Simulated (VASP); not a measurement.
All values below come from LDA (Ceperley-Alder, Perdew-Zunger), VASP's LDA PAW potentials (set 64) (plane waves; VASP 6.6.1).

VASP ran on this input.

File POSCAR:
```
Si
1
    5.4305479493     0.0000000000     0.0000000000
    0.0000000000     3.8667950294     0.0000000000
    0.0000000000     0.0000000000     3.8085467468
Si
4
Direct
  0.9990519518   0.0000000000   0.0000000000
  0.2509480482   1.0000000000   0.5000000000
  0.4990519518   0.5000000000   0.5000000000
  0.7509480482   0.5000000000   0.0000000000
```

**KPOINTS**
```
Automatic mesh
0
Gamma
4 6 6
0 0 0
```

**INCAR**
```
SYSTEM = Si
PREC = Accurate
ENCUT = 500
EDIFF = 1E-6
NELM = 100
ALGO = Normal
LREAL = .FALSE.
LASPH = .TRUE.
ISMEAR = 0
SIGMA = 0.05
LWAVE = .FALSE.
LCHARG = .FALSE.
IBRION = 2
ISIF = 3
NSW = 30
EDIFFG = -0.01
LATTICE_CONSTRAINTS = .FALSE. .FALSE. .TRUE.
```

POTCAR, in this order: Si (LDA.64 set). Program: vasp_std.

Output of the run:

File OSZICAR:
```
       N       E                     dE             d eps       ncg     rms          rms(c)
DAV:   1     0.286629880227E+02    0.28663E+02   -0.59162E+03  1152   0.103E+03
DAV:   2    -0.220225379732E+02   -0.50686E+02   -0.46456E+02  1600   0.142E+02
DAV:   3    -0.242989344234E+02   -0.22764E+01   -0.22471E+01  1480   0.291E+01
DAV:   4    -0.243401166621E+02   -0.41182E-01   -0.41102E-01  1424   0.481E+00
DAV:   5    -0.243411278808E+02   -0.10112E-02   -0.10105E-02  1452   0.651E-01    0.710E+00
DAV:   6    -0.239777057275E+02    0.36342E+00   -0.18488E-01  1300   0.235E+00    0.428E+00
DAV:   7    -0.238123119907E+02    0.16539E+00   -0.35752E-01  1296   0.328E+00    0.307E-01
DAV:   8    -0.238125697216E+02   -0.25773E-03   -0.22384E-02  1340   0.101E+00    0.926E-02
DAV:   9    -0.238124834438E+02    0.86278E-04   -0.80233E-04  1376   0.184E-01    0.811E-02
DAV:  10    -0.238125106850E+02   -0.27241E-04   -0.55735E-05  1368   0.529E-02    0.373E-02
DAV:  11    -0.238125095968E+02    0.10882E-05   -0.27355E-06  1236   0.123E-02    0.400E-03
DAV:  12    -0.238125096471E+02   -0.50259E-07   -0.19290E-07   836   0.332E-03
   1 F= -.23812510E+02 E0= -.23812510E+02  d E =-.238125E+02
```

**OUTCAR**
```
------------------------ aborting loop because EDIFF is reached ----------------------------------------
  FORCE on cell =-STRESS in cart. coord.  units (eV):
  Direction    XX          YY          ZZ          XY          YZ          ZX
  --------------------------------------------------------------------------------------
  Total       -0.7661043     -1.1733084     -0.0030776      0.0000000      0.0000000      0.0000000
  in kB      -15.3477374    -23.5054558     -0.0616542      0.0000000      0.0000000      0.0000000
  external PRESSURE =     -12.9716158 kB  Pullay stress =       0.0000000 kB
  volume of cell :       79.97
      direct lattice vectors                 reciprocal lattice vectors
     5.430547949  0.000000000  0.000000000     0.184143480  0.000000000  0.000000000
     0.000000000  3.866795029  0.000000000     0.000000000  0.258612104  0.000000000
     0.000000000  0.000000000  3.808546747     0.000000000  0.000000000  0.262567343
 POSITION                                       TOTAL-FORCE (eV/Angst)
 -----------------------------------------------------------------------------------
      5.42540      0.00000      0.00000        -0.005466      0.000000     -0.000000
      1.36279      0.00000      1.90427         0.005466      0.000000      0.000000
      2.71013      1.93340      1.90427        -0.005466     -0.000000     -0.000000
      4.07806      1.93340      0.00000         0.005466     -0.000000      0.000000
 -----------------------------------------------------------------------------------
    total drift:                                0.000000     -0.000000      0.000000
  FREE ENERGIE OF THE ION-ELECTRON SYSTEM (eV)
  ---------------------------------------------------
  free  energy   TOTEN  =       -23.8125096471 eV

  energy  without entropy=      -23.8125096470  energy(sigma->0) =      -23.81250965

 reached required accuracy - stopping structural energy minimisation
```
(Selected blocks of OUTCAR.)

### OUTCAR
```
 val. band max:        5.8568516483   @ k =   0.0000   0.0000   0.0000

 cond. band min:       6.2779775873   @ k =   0.0000   0.0000   0.0000


 Fermi energy:         6.0672237975

 k-point     1 :       0.0000    0.0000    0.0000
  band No.  band energies     occupation
      1      -6.1807      2.00000
      2      -2.0653      2.00000
      3      -2.0045      2.00000
      4       2.8364      2.00000
      5       3.0322      2.00000
      6       5.7223      2.00000
      7       5.7814      2.00000
      8       5.8569      2.00000
      9       6.2780      0.00000
     10       6.5012      0.00000
     11       8.2235      0.00000
     12       8.2787      0.00000

 k-point     2 :       0.2500    0.0000    0.0000
  band No.  band energies     occupation
      1      -5.9076      2.00000
      2      -3.7851      2.00000
      3       0.0346      2.00000
      4       3.0832      2.00000
      5       3.2761      2.00000
      6       4.4338      2.00000
      7       4.8975      2.00000
      8       5.0601      2.00000
      9       6.2903      0.00000
     10       7.2303      0.00000
     11       7.7327      0.00000
     12       9.3859      0.00000

 k-point     3 :       0.5000    0.0000    0.0000
  band No.  band energies     occupation
      1      -5.0981      2.00000
      2      -5.0981      2.00000
      3       2.2559      2.00000
      4       2.2559      2.00000
      5       3.8038      2.00000
      6       3.8038      2.00000
      7       3.9872      2.00000
      8       3.9872      2.00000
      9       6.8269      0.00000
     10       6.8269      0.00000
     11       8.8225      0.00000
     12       8.8225      0.00000

 k-point     4 :       0.0000    0.1667    0.0000
  band No.  band energies     occupation
      1      -5.9426      2.00000
      2      -2.2141      2.00000
      3      -1.7463      2.00000
      4       1.8616      2.00000
      5       3.2216      2.00000
      6       4.1294      2.00000
...
```

The compound is Si in the diamond structure. This periodic cell, without vacuum, stands for a (110) film stretched in its plane. The first two axes are held and only the third may relax. The stretch is unequal: the ratio of the two held sides is below the √2 of cubic silicon. The cell holds twice the atoms of the primitive cell, so its Brillouin zone is folded: both band edges at k = 0 don't mean a direct gap, and the mesh can miss the true conduction band minimum.
